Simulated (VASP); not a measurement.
Relaxed, unreconstructed slabs of RbCl (rock salt). Calculation: PBE GGA, VASP's PBE PAW potentials (set 64) (plane waves; VASP).

Slab and bulk use different k-meshes, so the surface energy is good to a few per cent at best.

Question: Order the faces (100) [12 atoms], (110) [16 atoms] by surface energy, lowest first.

Answer: (100) [12 atoms] (0.11 J/m²), (110) [16 atoms] (0.22 J/m²)

Runs of the series that failed, ran out of time, didn't relax or are held back are left out, and each face is given by its thickest slab.

The cell is a thin slab with vacuum, built from RbCl (rock salt).
